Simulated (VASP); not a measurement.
OSZICAR of a VASP run on Mg₂Sn (antifluorite):

OSZICAR:
```
       N       E                     dE             d eps       ncg     rms          rms(c)
DAV:   1     0.869338698766E+02    0.86934E+02   -0.85832E+03   754   0.143E+03
DAV:   2    -0.121758066740E+01   -0.88151E+02   -0.86264E+02   774   0.302E+02
DAV:   3    -0.755933767864E+01   -0.63418E+01   -0.62639E+01   969   0.825E+01
DAV:   4    -0.771956705553E+01   -0.16023E+00   -0.16020E+00   884   0.140E+01
DAV:   5    -0.772580252412E+01   -0.62355E-02   -0.62351E-02  1076   0.253E+00    0.319E+00
DAV:   6    -0.748899432381E+01    0.23681E+00   -0.27256E-01   909   0.228E+00    0.179E+00
DAV:   7    -0.742695532451E+01    0.62039E-01   -0.21831E-01   904   0.313E+00    0.474E-01
DAV:   8    -0.742838157633E+01   -0.14263E-02   -0.15300E-02   884   0.169E+00    0.165E-01
DAV:   9    -0.742859339692E+01   -0.21182E-03   -0.12719E-03   929   0.494E-01    0.339E-02
DAV:  10    -0.742859605194E+01   -0.26550E-05   -0.10693E-04   850   0.737E-02    0.143E-02
DAV:  11    -0.742861101095E+01   -0.14959E-04   -0.43909E-05   812   0.604E-02    0.898E-03
DAV:  12    -0.742861108624E+01   -0.75289E-07   -0.86799E-07   952   0.114E-02
   1 F= -.80727679E+01 E0= -.80729610E+01  d E =0.579495E-03
```

Which electronic solver shows in the log?

It is blocked Davidson (ALGO = Normal, or the opening steps of other solvers). The INCAR had ALGO = Normal.

Can the final energy be trusted as converged?

The run converged. It stopped with EDIFF = 1E-7, NELM = 100 (PBE GGA with D3 dispersion (zero damping), plane waves, VASP's PBE PAW potentials (set 64)).

The compound is Mg2Sn in the antifluorite structure. This cell is one point of a volume scan, at 1.03 of the reference volume.
